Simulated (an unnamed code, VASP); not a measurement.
**GeCl2: VASP beside the unnamed code**

Aim: how closely do two programs agree when they are given the same cell, functional and k mesh? The cell is generated by rule, not measured, and may not be a known phase. The cell is taken from a series of runs on this material, whose earlier steps may have relaxed, scaled, displaced or heated it; both programs get it as it stands.

Calculated with the unnamed code; plane waves, with VASP 6.6.1 beside it; r2SCAN.

The structure was built from a prototype and need not be the compound's stable phase.

## Step 1: The structure

Symmetry: Pmn2_1, No. 31, orthorhombic system. Conventional cell: a = 3.817 Å, b = 6.874 Å, c = 6.637 Å, α = 90.00°, β = 90.00°, γ = 90.00°. Nearest to Ge lie 3 Cl at 2.29 to 2.52 Å. Nearest to Cl lie 2 Ge at 2.52 Å. Nearest to Cl lie 1 Ge at 2.29 Å. Farther neighbours and most contacts between anions are not listed.

Structure file:

```xyz
6
Lattice="3.8173 0.0000 0.0000 0.0000 6.8739 0.0000 0.0000 0.0000 6.6369" Properties=species:S:1:pos:R:3 pbc="T T T"
Ge    3.8173    5.3418    6.3920
Ge    1.9087    1.5321    3.0736
Cl    3.8173    2.5349    1.7712
Cl    3.8173    0.4232    5.2050
Cl    1.9087    4.3390    5.0896
Cl    1.9087    6.4507    1.8865
```

## Step 2: VASP: relaxation of cell and atoms, r2SCAN

The relaxed volume is the usual yardstick between codes: in a stiff, nearly cubic crystal its relative difference is about their pressure difference at one cell divided by the bulk modulus.

Lines of VASP's logs that name or quote its potential files are left out.

INCAR reads:

```
SYSTEM = GeCl2
PREC = Accurate
ENCUT = 550
EDIFF = 1E-07
NELM = 120
ISMEAR = 0
SIGMA = 0.01
LREAL = .FALSE.
ALGO = Normal
METAGGA = R2SCAN
LASPH = .TRUE.
NBANDS = 34
LORBIT = 11
LWAVE = .FALSE.
LCHARG = .FALSE.
ISIF = 3
IBRION = 2
NSW = 80
EDIFFG = -0.005
GGA_COMPAT = .FALSE.
NELMIN = 4
EFERMI = MIDGAP
LMIXTAU = .TRUE.
KPAR = 2
```

POSCAR reads:

```
GeCl2
1.0
    3.8173350000      0.0000000000      0.0000000000
    0.0000000000      6.8739080000      0.0000000000
    0.0000000000      0.0000000000      6.6368510000
Ge Cl
2 4
Direct
    0.9999999345      0.7771101970      0.9631048294
    0.4999999345      0.2228896575      0.4631048294
    0.9999999345      0.3687768297      0.2668733636
    0.9999999345      0.0615706524      0.7842525393
    0.4999999345      0.6312230248      0.7668733636
    0.4999999345      0.9384292021      0.2842525394
```

KPOINTS reads:

```
Automatic mesh
0
Gamma
6 4 4
0 0 0
```

Potentials, in the order of the species: Ge_d and Cl (PBE family, release 64).

On the command line:

```
$ mpirun -np 2 vasp_std
```

Numbers of over 12 decimals in the logs are rounded to 6 here.

The program printed:

```text
[banner, memory and clock lines left out]
running    2 mpi-ranks, on    1 nodes
 distrk:  each k-point on    1 cores,    2 groups
 distr:  one band on    1 cores,    1 groups

 POSCAR found type information on POSCAR GeCl
 POSCAR found :  2 types and       6 ions
|                                                                             |
|               ----> ADVICE to this user running VASP <----                  |
|                                                                             |
|     You enforced a specific xc type in the INCAR file but a different       |
|     [... a line on the potential file left out ...]
|     I HOPE YOU KNOW WHAT YOU ARE DOING!                                     |
|                                                                             |

 LDA part: xc-table for (None), standard interpolation
 POSCAR, INCAR and KPOINTS ok, starting setup
 FFT: planning ... GRIDC
 FFT: planning ... GRID_SOFT
 FFT: planning ... GRID
 WAVECAR not read
 entering main loop
       N       E                     dE             d eps       ncg     rms          rms(c)
DAV:   1     0.574114918489E+03    0.57411E+03   -0.27542E+04  3116   0.288E+03
DAV:   2     0.457343150674E+02   -0.52838E+03   -0.51515E+03  2776   0.791E+02
DAV:   3    -0.610069130451E+02   -0.10674E+03   -0.10485E+03  2944   0.202E+02
DAV:   4    -0.676105527701E+02   -0.66036E+01   -0.65676E+01  2896   0.618E+01
DAV:   5    -0.678077020303E+02   -0.19715E+00   -0.19675E+00  3090   0.106E+01    0.957E+00
DAV:   6    -0.619180609745E+02    0.58896E+01   -0.27373E+00  3346   0.151E+01    0.702E+00
DAV:   7    -0.543746632587E+02    0.75434E+01   -0.25420E+00  2666   0.799E+00    0.196E+00
DAV:   8    -0.564501133591E+02   -0.20755E+01   -0.12081E+00  2870   0.617E+00    0.142E+00
DAV:   9    -0.568550375214E+02   -0.40492E+00   -0.21894E-01  2562   0.324E+00    0.103E+00
DAV:  10    -0.570087370599E+02   -0.15370E+00   -0.30874E-01  2736   0.450E+00    0.537E-01
DAV:  11    -0.568350263784E+02    0.17371E+00   -0.23144E-01  2448   0.373E+00    0.159E-01
DAV:  12    -0.568689144006E+02   -0.33888E-01   -0.12327E-02  2820   0.924E-01    0.129E-01
DAV:  13    -0.568737237757E+02   -0.48094E-02   -0.22277E-03  2654   0.360E-01    0.103E-01
DAV:  14    -0.568757599562E+02   -0.20362E-02   -0.21420E-03  2456   0.442E-01    0.395E-02
DAV:  15    -0.568775954582E+02   -0.18355E-02   -0.55703E-04  2480   0.164E-01    0.453E-02
DAV:  16    -0.568775912142E+02    0.42440E-05   -0.50226E-05  2690   0.618E-02    0.311E-02
DAV:  17    -0.568776330182E+02   -0.41804E-04   -0.39707E-05  2482   0.550E-02    0.117E-02
DAV:  18    -0.568776786916E+02   -0.45673E-04   -0.24324E-05  2448   0.458E-02    0.794E-03
DAV:  19    -0.568776762789E+02    0.24128E-05   -0.17967E-06  2224   0.100E-02    0.663E-03
DAV:  20    -0.568776938212E+02   -0.17542E-04   -0.42010E-06  2166   0.181E-02    0.327E-03
DAV:  21    -0.568776963379E+02   -0.25168E-05   -0.93605E-07  2494   0.853E-03    0.131E-03
DAV:  22    -0.568776964683E+02   -0.13034E-06   -0.89490E-08  1850   0.267E-03    0.106E-03
DAV:  23    -0.568776965380E+02   -0.69733E-07   -0.75985E-08  1584   0.265E-03
   1 F= -.56877697E+02 E0= -.56877697E+02  d E =-.568777E+02
[...]
2 F= -.56877749E+02 E0= -.56877749E+02  d E =-.529046E-04
[...]
3 F= -.56877751E+02 E0= -.56877751E+02  d E =-.543954E-04
[...]
4 F= -.56877751E+02 E0= -.56877751E+02  d E =-.541884E-04
[...]
5 F= -.56877750E+02 E0= -.56877750E+02  d E =-.536142E-04
[...]
6 F= -.56877751E+02 E0= -.56877751E+02  d E =-.539814E-04
 curvature:  -0.13 expect dE=-0.121E-05 dE for cont linesearch -0.835E-08
 ZBRENT: accuracy reached
 trial: gam= 0.05245 g(F)=  0.684E-05 g(S)=  0.242E-05 ort = 0.281E-05 (trialstep = 0.959E+00)
 search vector abs. value=  0.989E-05
 bond charge predicted
       N       E                     dE             d eps       ncg     rms          rms(c)
DAV:   1    -0.568777758753E+02   -0.25401E-04   -0.13146E-03  3180   0.270E-01    0.334E-02
DAV:   2    -0.568777607546E+02    0.15121E-04   -0.56246E-05  3108   0.709E-02    0.143E-02
DAV:   3    -0.568777556976E+02    0.50570E-05   -0.10253E-05  2988   0.306E-02    0.656E-03
DAV:   4    -0.568777555818E+02    0.11573E-06   -0.34106E-06  2544   0.142E-02    0.255E-03
DAV:   5    -0.568777560453E+02   -0.46345E-06   -0.15664E-06  2160   0.983E-03    0.115E-03
DAV:   6    -0.568777564469E+02   -0.40160E-06   -0.51883E-07  2168   0.578E-03    0.855E-04
DAV:   7    -0.568777565480E+02   -0.10106E-06   -0.98836E-08  1550   0.243E-03    0.227E-04
DAV:   8    -0.568777565906E+02   -0.42668E-07   -0.31308E-08  1246   0.136E-03
   7 F= -.56877757E+02 E0= -.56877757E+02  d E =-.607123E-05
 trial-energy change:   -0.000006  1 .order   -0.000007   -0.000009   -0.000006
 step:   2.7256(harm=  2.7256)  dis= 0.00074  next Energy=   -56.877763 (dE=-0.128E-04)
 reached required accuracy - stopping structural energy minimisation
```

Parts of OUTCAR (step 2):

```text
ion  position               nearest neighbor table
   1  1.000  0.777  0.963-   4 2.29   5 2.52   5 2.52
   2  0.500  0.223  0.463-   6 2.29   3 2.52   3 2.52
   3  1.000  0.369  0.267-   2 2.52   2 2.52
   4  1.000  0.062  0.784-   1 2.29
   5  0.500  0.631  0.767-   1 2.52   1 2.52
   6  0.500  0.938  0.284-   2 2.29

  LATTYP: Found a simple orthorhombic cell.
 ALAT       =     3.8173350000
 B/A-ratio  =     1.7386084795
 C/A-ratio  =     1.8007086095

 Subroutine GETGRP returns: Found  4 space group operations
 (whereof  2 operations were pure point group operations)

The static configuration has the point symmetry C_1h.
 The point group associated with its full space group is C_2v.

 Found     36 irreducible k-points:

   k-points           NKPTS =     36   k-points in BZ     NKDIM =     36   number of bands    NBANDS=     34

   dimension x,y,z NGX =    30 NGY =   54 NGZ =   54
   dimension x,y,z NGXF=    60 NGYF=  108 NGZF=  108

   ENCUT  =  550.0 eV  40.42 Ry    6.36 a.u.   7.30 13.14 12.69*2*pi/ulx,y,z

   NELECT =      56.0000    total number of electrons

 k-points in reciprocal lattice and weights: Automatic mesh
   0.00000000  0.00000000  0.00000000       0.010
   0.16666667  0.00000000  0.00000000       0.021
   0.33333333  0.00000000  0.00000000       0.021
   0.50000000  0.00000000  0.00000000       0.010
   0.00000000  0.25000000  0.00000000       0.021
   0.16666667  0.25000000  0.00000000       0.042
   0.33333333  0.25000000  0.00000000       0.042
   0.50000000  0.25000000  0.00000000       0.021
   0.00000000  0.50000000  0.00000000       0.010
[...]
0.33333333  0.50000000  0.50000000       0.021
   0.50000000  0.50000000  0.50000000       0.010

 average (electrostatic) potential at core
       1 -83.3980       2 -83.3980       3 -97.7218       4 -97.5184       5 -97.7218
       6 -97.5184

 E-fermi :   1.8028

 k-point     1 :       0.0000    0.0000    0.0000
  band No.  band energies     occupation
    ...
     24      -1.3159      2.00000
     25      -1.3153      2.00000
     26      -1.1840      2.00000
     27      -1.1344      2.00000
     28       0.3957      2.00000
     29       3.1302      0.00000
     30       3.4311      0.00000
     31       4.4978      0.00000
     32       5.5146      0.00000
     33       5.8066      0.00000
    ...

 k-point     2 :       0.1667    0.0000    0.0000
  band No.  band energies     occupation
    ...
     24      -1.7610      2.00000
     25      -1.3056      2.00000
     26      -1.2875      2.00000
     27      -0.8300      2.00000
     28       0.4753      2.00000
     29       3.8171      0.00000
     30       4.0076      0.00000
     31       4.1966      0.00000
     32       5.4261      0.00000
     33       5.5893      0.00000
    ...

 k-point     3 :       0.3333    0.0000    0.0000
  band No.  band energies     occupation
    ...
     24      -1.9356      2.00000
     25      -1.4690      2.00000
     26      -1.4660      2.00000
     27      -0.7129      2.00000
     28       0.1321      2.00000
     29       4.1084      0.00000
     30       4.5730      0.00000
     31       4.8706      0.00000
     32       5.3037      0.00000
     33       5.6227      0.00000
    ...

  Total       -0.0094921     -0.0036657     -0.0042141      0.0000000      0.0000000      0.0000000
  in kB       -0.0874566     -0.0337741     -0.0388271      0.0000000      0.0000000      0.0000000
  external PRESSURE =      -0.0533526 kB  Pullay stress =       0.0000000 kB

  energy-cutoff  :      550.00
  volume of cell :      173.89
      direct lattice vectors                 reciprocal lattice vectors
     3.814836060  0.000000000  0.000000000     0.262134462  0.000000000  0.000000000
     0.000000000  6.871109478  0.000000000     0.000000000  0.145536904  0.000000000
     0.000000000  0.000000000  6.634024265     0.000000000  0.000000000  0.150738068

 POSITION                                       TOTAL-FORCE (eV/Angst)
 -----------------------------------------------------------------------------------
      3.81484      5.33967      6.38920         0.000000      0.000627      0.003845
      1.90742      1.53144      3.07219         0.000000     -0.000627      0.003845
      3.81484      2.53372      1.77061         0.000000      0.001142     -0.002433
      3.81484      0.42321      5.20265         0.000000      0.003718     -0.001412
      1.90742      4.33738      5.08762         0.000000     -0.001142     -0.002433
      1.90742      6.44790      1.88564         0.000000     -0.003718     -0.001412
 -----------------------------------------------------------------------------------
    total drift:                                0.000629      0.002219     -0.005650

  FREE ENERGIE OF THE ION-ELECTRON SYSTEM (eV)
  ---------------------------------------------------
  free  energy   TOTEN  =       -56.8777565906 eV

  energy  without entropy=      -56.8777565906  energy(sigma->0) =      -56.87775659

 reached required accuracy - stopping structural energy minimisation

 total charge
# of ion       s       p       d       tot
------------------------------------------
    1        1.367   0.629  10.035  12.031
    2        1.367   0.629  10.035  12.031
    3        1.615   3.515   0.000   5.130
    4        1.614   3.536   0.000   5.150
    5        1.615   3.515   0.000   5.130
    6        1.614   3.536   0.000   5.150
--------------------------------------------------
tot          9.191  15.360  20.071  44.622

[... 3 further parts left out ...]
```

CONTCAR:

```
GeCl2
   1.00000000000000
     3.8148360599048057    0.0000000000000000    0.0000000000000000
     0.0000000000000000    6.8711094780857005    0.0000000000000000
     0.0000000000000000    0.0000000000000000    6.6340242645211527
  Ge              Cl
     2     4
Direct
     0.9999999345000035    0.7771193660218699    0.9630952956540946
     0.4999999345000035    0.2228804884781269    0.4630952956540946
     0.9999999345000035    0.3687503251577284    0.2668978268761797
     0.9999999345000035    0.0615925135935533    0.7842376097697255
     0.4999999345000035    0.6312495293422756    0.7668978268761797
     0.4999999345000035    0.9384073409064434    0.2842376098697272
```

The run keeps the 4 symmetry operations of its start, so it cannot find a distortion of lower symmetry.

(Part 1 of 2 ends here.)

[Lines on the potential files, build, host, timing and source positions are cut from VASP's logs without a mark.]

[Logs are printed without paths, hosts, clocks, repeated set-up lines and the standing remarks that a program may print on its own settings, such as how far it seeks lower states.]

[Hosts, paths, dates, database ids (printed as entryN), source tags and the programs' standing remarks are cut or masked in the printed files.]

[VASP runs that did not converge can be left out without a line of their own.]
